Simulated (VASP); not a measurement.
CsI (CsCl type) is relaxed at rising pressure, each step from the one before. Symmetry mostly holds the structure type, and other phases were not tried. The mesh follows the cell, and a change of mesh leaves a small step in the series.

Here is the system:

```
CELL_PARAMETERS angstrom
      4.51645     0.00000     0.00000
      0.00000     4.51645     0.00000
      0.00000     0.00000     4.51645
ATOMIC_POSITIONS crystal
  Cs 0.00000 0.00000 0.00000
  I  0.50000 0.50000 0.50000
```

Calculation: PBEsol GGA, VASP's PBE PAW potentials (set 64) (plane waves; VASP). Run with 500 eV cut-off, 6×6×6 Γ-centred mesh, Gaussian smearing of 0.050 eV, potentials Cs_sv I.

Unless said otherwise, spin-orbit coupling is left out, though it shifts the bands of the heavy elements here.

```json
[
 {"P (GPa)": "0", "V (Å³/atom)": "46.06", "H − H(0) (eV/atom)": "0.000", "space group": "Pm-3m", "gap on the mesh (eV)": "3.81", "k-mesh": "6×6×6"},
 {"P (GPa)": "5", "V (Å³/atom)": "36.91", "H − H(0) (eV/atom)": "1.265", "space group": "Pm-3m", "gap on the mesh (eV)": "3.49", "k-mesh": "6×6×6"},
 {"P (GPa)": "10", "V (Å³/atom)": "33.06", "H − H(0) (eV/atom)": "2.351", "space group": "Pm-3m", "gap on the mesh (eV)": "3.04", "k-mesh": "7×7×7"},
 {"P (GPa)": "20", "V (Å³/atom)": "?", "H − H(0) (eV/atom)": "?", "space group": "Pm-3m", "gap on the mesh (eV)": "2.31", "k-mesh": "7×7×7"},
 {"P (GPa)": "30", "V (Å³/atom)": "?", "H − H(0) (eV/atom)": "?", "space group": "Pm-3m", "gap on the mesh (eV)": "1.71", "k-mesh": "7×7×7"},
 {"P (GPa)": "45", "V (Å³/atom)": "23.86", "H − H(0) (eV/atom)": "8.326", "space group": "Pm-3m", "gap on the mesh (eV)": "0.93", "k-mesh": "7×7×7"}
]
```

Question: Complete the blanks.

Answer: 
- 20, V (Å³/atom): 28.86
- 20, H − H(0) (eV/atom): 4.268
- 30, V (Å³/atom): 26.35
- 30, H − H(0) (eV/atom): 5.985

Pressures at which the relaxation failed are left out.

The compound is CsI in the CsCl type structure.
